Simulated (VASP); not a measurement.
# YTe (F-43m) in VASP: further runs

The runs below take YTe through single point, with PBE, RPBE, r2SCAN, PBEsol+D3(BJ).

All numbers are computed with VASP 6.6.1; they aren't measurements. Logs are shortened: lines on timing, memory, paths and dates and some standing lists are left out, and cuts for length are marked.

## 1. The cell of the first run

Symmetry: F-43m, No. 216, cubic system. The conventional cell has a = 6.664 Å, b = 6.664 Å, c = 6.664 Å, α = 90.00°, β = 90.00°, γ = 90.00°. Y (site symmetry -43m) has 4 Te at 2.89 Å within 3.8 Å. Te (site symmetry -43m) has 4 Y at 2.89 Å within 3.8 Å.

## 2. Single point, PBE

File INCAR:

```
SYSTEM = YTe
PREC = Accurate ; ENCUT = 500
EDIFF = 1E-6 ; ISMEAR = 0
SIGMA = 0.05 ; LREAL = .False.
LASPH = .True. ; NELM = 120
ALGO = Normal ; ISIF = 2
LWAVE = .False. ; LCHARG = .False.
GGA = PE ; NBANDS = 16
GGA_COMPAT = .False.
```

File KPOINTS:

```
Automatic mesh
0
Gamma
  6 6 6
  0 0 0
```

File POSCAR:

```
YTe
1.0
    0.0000000000      3.3322348137      3.3322348137
    3.3322348137      0.0000000000      3.3322348137
    3.3322348137      3.3322348137      0.0000000000
Y Te
1 1
Direct
    0.0000000000      0.0000000000      0.0000000000
    0.2500000000      0.2500000000      0.2500000000
```

Potentials or basis: VASP PAW PBE potentials, release 64 (Y_sv, Te).

On the command line:

```
cat potpaw_PBE.64/Y_sv/POTCAR potpaw_PBE.64/Te/POTCAR > POTCAR
mpirun -np 1 vasp_std > vasp.out
```

OUTCAR:

```text
SYSTEM = YTe
   PREC = Accurate
   ENCUT = 500
   EDIFF = 1E-6
   ISMEAR = 0
   LREAL = .False.
   LASPH = .True.
   NELM = 120
   ISIF = 2
   GGA = PE

 ion  position               nearest neighbor table
   1  0.000  0.000  0.000-   2 2.89   2 2.89   2 2.89   2 2.89
   2  0.250  0.250  0.250-   1 2.89   1 2.89   1 2.89   1 2.89

  LATTYP: Found a face centered cubic cell.
 ALAT       =     6.6644696274

  Lattice vectors:

 A1 = (   0.0000000000,   3.3322348137,   3.3322348137)
 A2 = (   3.3322348137,   0.0000000000,   3.3322348137)
 A3 = (   3.3322348137,   3.3322348137,   0.0000000000)

Analysis of symmetry for initial positions (statically):
=====================================================================
 Subroutine PRICEL returns:
 Original cell was already a primitive cell.

 Routine SETGRP: Setting up the symmetry group for a
 face centered cubic supercell.

 Subroutine GETGRP returns: Found 24 space group operations
 (whereof 24 operations were pure point group operations)
 out of a pool of 48 trial point group operations.

The static configuration has the point symmetry T_d .

Analysis of symmetry for dynamics (positions and initial velocities):
=====================================================================
 Subroutine PRICEL returns:
 Original cell was already a primitive cell.

 Routine SETGRP: Setting up the symmetry group for a
 face centered cubic supercell.

 Subroutine GETGRP returns: Found 24 space group operations
 (whereof 24 operations were pure point group operations)
 out of a pool of 48 trial point group operations.

The dynamic configuration has the point symmetry T_d .

 Subroutine INISYM returns: Found 24 space group operations
 (whereof 24 operations are pure point group operations),
 and found     1 'primitive' translations

----------------------------------------------------------------------------------------

                                     Primitive cell

  volume of cell :      74.0009

  direct lattice vectors                    reciprocal lattice vectors
     0.000000000  3.332234814  3.332234814    -0.150049450  0.150049450  0.150049450
     3.332234814  0.000000000  3.332234814     0.150049450 -0.150049450  0.150049450
     3.332234814  3.332234814  0.000000000     0.150049450  0.150049450 -0.150049450

  length of vectors
     4.712491667  4.712491667  4.712491667     0.259893270  0.259893270  0.259893270

  position of ions in fractional coordinates (direct lattice)
     0.000000000  0.000000000  0.000000000
     0.250000000  0.250000000  0.250000000

  ion indices of the primitive-cell ions
   primitive index   ion index
                 1           1
                 2           2

----------------------------------------------------------------------------------------

 KPOINTS: Automatic mesh

Automatic generation of k-mesh.
 Grid dimensions read from file:
 generate k-points for:    6    6    6

 Generating k-lattice:

  Cartesian coordinates                     Fractional coordinates (reciprocal lattice)
    -0.025008242  0.025008242  0.025008242     0.166666667  0.000000000  0.000000000
     0.025008242 -0.025008242  0.025008242     0.000000000  0.166666667  0.000000000
     0.025008242  0.025008242 -0.025008242     0.000000000  0.000000000  0.166666667

  Length of vectors
     0.043315545  0.043315545  0.043315545

  Shift w.r.t. Gamma in fractional coordinates (k-lattice)
     0.000000000  0.000000000  0.000000000

 Subroutine IBZKPT returns following result:
 ===========================================

 Found     16 irreducible k-points:

 Following reciprocal coordinates:
            Coordinates               Weight
  0.000000  0.000000  0.000000      1.000000
  0.166667  0.000000  0.000000      8.000000
  0.333333  0.000000  0.000000      8.000000
  0.500000  0.000000  0.000000      4.000000
  0.166667  0.166667  0.000000      6.000000
  0.333333  0.166667  0.000000     24.000000
[... 8 lines left out ...]
 -0.333333  0.333333  0.166667     24.000000
 -0.333333  0.500000  0.166667     12.000000
   k-points           NKPTS =     16   k-points in BZ     NKDIM =     16   number of bands    NBANDS=     16
   number of dos      NEDOS =    301   number of ions     NIONS =      2
   total plane-waves  NPLWV =  46656
   dimension x,y,z NGX =    36 NGY =   36 NGZ =   36
   dimension x,y,z NGXF=    72 NGYF=   72 NGZF=   72
   ions per type =               1   1
   NGX,Y,Z   is equivalent  to a cutoff of  12.70, 12.70, 12.70 a.u.
   NGXF,Y,Z  is equivalent  to a cutoff of  25.40, 25.40, 25.40 a.u.
 SYSTEM =  YTe
   PREC   = accura    normal or accurate (medium, high low for compatibility)
   ISTART =      0    job   : 0-new  1-cont  2-samecut
   ICHARG =      2    charge: 1-file 2-atom 10-const
   ISPIN  =      1    spin polarized calculation?
   LNONCOLLINEAR =      F non collinear calculations
   LSORBIT =      F    spin-orbit coupling
   LASPH  =      T    aspherical Exc in radial PAW
   ENCUT  =  500.0 eV  36.75 Ry    6.06 a.u.   8.59  8.59  8.59*2*pi/ulx,y,z
   NELM   =    120;   NELMIN=  2; NELMDL= -5     # of ELM steps
   EDIFF  = 0.1E-05   stopping-criterion for ELM
   LREAL  =      F    real-space projection
   EDIFFG = 0.1E-04   stopping-criterion for IOM
   NSW    =      0    number of steps for IOM
   IBRION =     -1    ionic relax: 0-MD 1-quasi-New 2-CG
   NFREE  =      0    steps in history (QN), initial steepest desc. (CG)
   ISIF   =      2    stress and relaxation
   ISYM   =      2    0-nonsym 1-usesym 2-fastsym
   POTIM  = 0.5000    time-step for ionic-motion
   TEBEG  =    0.0;   TEEND  =   0.0 temperature during run
   PSTRESS=    0.0 pullay stress
   NELECT =      17.0000    total number of electrons
   NUPDOWN=      -1.0000    fix difference up-down
   EMIN   =  10.00;   EMAX   =-10.00  energy-range for DOS
   EFERMI =   0.00;   METHOD = LEGACY
   ISMEAR =     0;   SIGMA  =   0.05  broadening in eV -4-tet -1-fermi 0-gaus
   EFERMI_NEDOS =   21; number of points for ismear=-14 and -15
   IALGO  =     38    algorithm
   IMIX   =      4    mixing-type and parameters
     AMIX     =   0.40;   BMIX     =  1.00
     AMIX_MAG =   1.60;   BMIX_MAG =  1.00
  volume/ion in A,a.u.               =      37.00       249.69
  Fermi-wavevector in a.u.,A,eV,Ry     =   1.002641  1.894717 13.677792  1.005289
  Thomas-Fermi vector in A             =   2.135142
   LORBIT       =      0    0 simple, 1 ext, 2 COOP (PROOUT), +10 PAW based schemes
   GGA     = PE    functional components
   LHFCALC =     F    Hartree Fock is set to
   AEXX    =    0.0000 exact exchange contribution
   IVDW    =     0    specifies the selected vdW correction
   LEPSILON=     F    determine dielectric tensor
   LRPA    =     F    only Hartree local field effects (RPA)
 non-spin polarized calculation
 Gauss-broadening in eV      SIGMA  =   0.05
  energy-cutoff  :      500.00
  volume of cell :       74.00
 maximum number of plane-waves:      1895
 NGX is ok and might be reduce to    36
   NGX = 17   NGY = 17   NGZ = 17

 number of electron      16.9999999 magnetization

 Free energy of the ion-electron system (eV)
  ---------------------------------------------------
  ext. energy  EPLUGINS =         0.00000000
  ---------------------------------------------------
  free energy    TOTEN  =       -11.28426599 eV

  energy without entropy =      -11.28264859  energy(sigma->0) =      -11.28345729

 E-fermi :   4.6138     XC(G=0):  -8.5531

 val. band max:        4.4469229852   @ k =   0.5000   0.3333   0.1667
 cond. band min:       4.6544354392   @ k =   0.3333   0.1667   0.0000
 fundamental gap:      0.2075124541
 Fermi energy:         4.6137645960

 k-point     1 :       0.0000    0.0000    0.0000
  band No.  band energies     occupation
      1     -39.2372      2.00000
      2     -19.2627      2.00000
      3     -19.2627      2.00000
      4     -19.2627      2.00000
      5      -7.9437      2.00000
      6       0.7440      2.00000
[... 8 lines left out ...]
     15      10.1193      0.00000
     16      10.1193      0.00000

 k-point     2 :       0.1667    0.0000    0.0000
  band No.  band energies     occupation
      1     -39.2366      2.00000
      2     -19.2805      2.00000
      3     -19.2650      2.00000
      4     -19.2650      2.00000
      5      -7.8310      2.00000
      6       0.3886      2.00000
[... 8 lines left out ...]
     15       9.1967      0.00000
     16      10.1443      0.00000

 k-point     3 :       0.3333    0.0000    0.0000
  band No.  band energies     occupation
      1     -39.2353      2.00000
      2     -19.3158      2.00000
      3     -19.2696      2.00000
      4     -19.2696      2.00000
      5      -7.5998      2.00000
      6      -0.0697      2.00000
[... 8 lines left out ...]
     15       9.3485      0.00000
     16      11.0599      0.00000

 k-point     4 :       0.5000    0.0000    0.0000
  band No.  band energies     occupation
      1     -39.2346      2.00000
      2     -19.3332      2.00000
      3     -19.2719      2.00000
      4     -19.2719      2.00000
      5      -7.4813      2.00000
      6      -0.2205      2.00000
[... 8 lines left out ...]
     15      10.7964      0.00000
     16      11.6343      0.00000
[... 172 lines left out ...]
 k-point    14 :       0.5000    0.3333    0.1667
  band No.  band energies     occupation
      1     -39.2344      2.00000
      2     -19.3220      2.00000
      3     -19.2858      2.00000
      4     -19.2766      2.00000
      5      -7.4444      2.00000
      6      -0.0701      2.00000
[... 8 lines left out ...]
     15       9.6850      0.00000
     16      10.5948      0.00000

 k-point    15 :      -0.3333    0.3333    0.1667
  band No.  band energies     occupation
      1     -39.2340      2.00000
      2     -19.3281      2.00000
      3     -19.2912      2.00000
      4     -19.2798      2.00000
      5      -7.3654      2.00000
      6       0.1273      2.00000
[... 8 lines left out ...]
     15      10.4546      0.00000
     16      10.6481      0.00000

 k-point    16 :      -0.3333    0.5000    0.1667
  band No.  band energies     occupation
      1     -39.2337      2.00000
      2     -19.3311      2.00000
      3     -19.2904      2.00000
      4     -19.2847      2.00000
      5      -7.3259      2.00000
      6      -0.1090      2.00000
[... 8 lines left out ...]
     15      10.4818      0.00000
     16      10.9747      0.00000

------------------------ aborting loop because EDIFF is reached ----------------------------------------

  FORCE on cell =-STRESS in cart. coord.  units (eV):
  Direction    XX          YY          ZZ          XY          YZ          ZX
  --------------------------------------------------------------------------------------
  -------------------------------------------------------------------------------------
  Total        1.9788523      1.9788523      1.9788523      0.0000000     -0.0000000     -0.0000000
  in kB       42.8437202     42.8437202     42.8437202      0.0000000     -0.0000000     -0.0000000
  external PRESSURE =      42.8437202 kB  Pullay stress =       0.0000000 kB

 VOLUME and BASIS-vectors are now :
 -----------------------------------------------------------------------------
  energy-cutoff  :      500.00
  volume of cell :       74.00
      direct lattice vectors                 reciprocal lattice vectors
     0.000000000  3.332234814  3.332234814    -0.150049450  0.150049450  0.150049450
     3.332234814  0.000000000  3.332234814     0.150049450 -0.150049450  0.150049450
     3.332234814  3.332234814  0.000000000     0.150049450  0.150049450 -0.150049450

 POSITION                                       TOTAL-FORCE (eV/Angst)
 -----------------------------------------------------------------------------------
      0.00000      0.00000      0.00000        -0.000000     -0.000000     -0.000000
      1.66612      1.66612      1.66612         0.000000      0.000000      0.000000
 -----------------------------------------------------------------------------------
    total drift:                                0.000000      0.000000      0.000000

  FREE ENERGIE OF THE ION-ELECTRON SYSTEM (eV)
  ---------------------------------------------------
  free  energy   TOTEN  =       -11.2842659922 eV

  energy  without entropy=      -11.2826485877  energy(sigma->0) =      -11.28345729
```

Run time: 31 s. Hardware: 1 thread of Intel Xeon (Emerald Rapids), shared host; peak memory 0.22 GiB.

Results:

```
Free energy            : -11.2843 eV
Pressure               : 4.3 GPa
Band gap on the k mesh : zero (an odd number of electrons rules out a gap without spin polarisation)
```

Caveat: the cell stands under pressure; spin-orbit coupling is left out, which moves the levels of the heavy elements; an odd number of electrons without spin polarisation forces a metal; a magnetic or distorted state may lie lower.

(Continued in part 2 of 2.)

The gap in the log of VASP goes by the Fermi energy; the results here count the filled bands.